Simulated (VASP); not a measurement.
Here is a VASP 6.6.1 calculation.

INCAR

```
PREC = Accurate
ENCUT = 520
EDIFF = 1E-7
ISMEAR = 0
SIGMA = 0.1
LREAL = F
LASPH = T
NELM = 100
ALGO = Normal
ISIF = 2
LWAVE = F
LCHARG = F
GGA = PE
NBANDS = 36
```

Contents of KPOINTS:

```
Automatic mesh
0
Gamma
  4 4 4
```

POSCAR

```
Zn3PbN
1.0
    4.0930295302      0.0000000000      0.0000000000
    0.0000000000      4.0930295302      0.0000000000
    0.0000000000      0.0000000000      4.0930295302
Zn Pb N
3 1 1
Direct
    0.0000000000      0.5000000000      0.5000000000
    0.5000000000      0.0000000000      0.5000000000
    0.5000000000      0.5000000000      0.0000000000
    0.5000000000      0.5000000000      0.5000000000
    0.0000000000      0.0000000000      0.0000000000
```

Potentials or basis: VASP PAW PBE potentials, release 64 (Zn, Pb_d, N).

Command:

```bash
$ cat potpaw_PBE.64/Zn/POTCAR potpaw_PBE.64/Pb_d/POTCAR potpaw_PBE.64/N/POTCAR > POTCAR
$ mpirun -np 1 vasp_std > vasp.out
```

Q: Predict the band gap on the k mesh.

A: None (metal or under the smearing width).

Q: Predict the pressure.

A: 111.5 GPa.

Caveat: the k mesh is coarse (spacing up to 0.38 Å⁻¹), so the values aren't converged; the pressure on the cell as given is tens of GPa. The run has no spin-orbit coupling, so splittings on Pb are missing.

Time and hardware: the PBE single point behind this (5 atoms in its input) took 35 s (wall time) on one MPI rank of Intel Xeon Platinum 8175M (Skylake/Cascade Lake). The host was shared with other jobs.
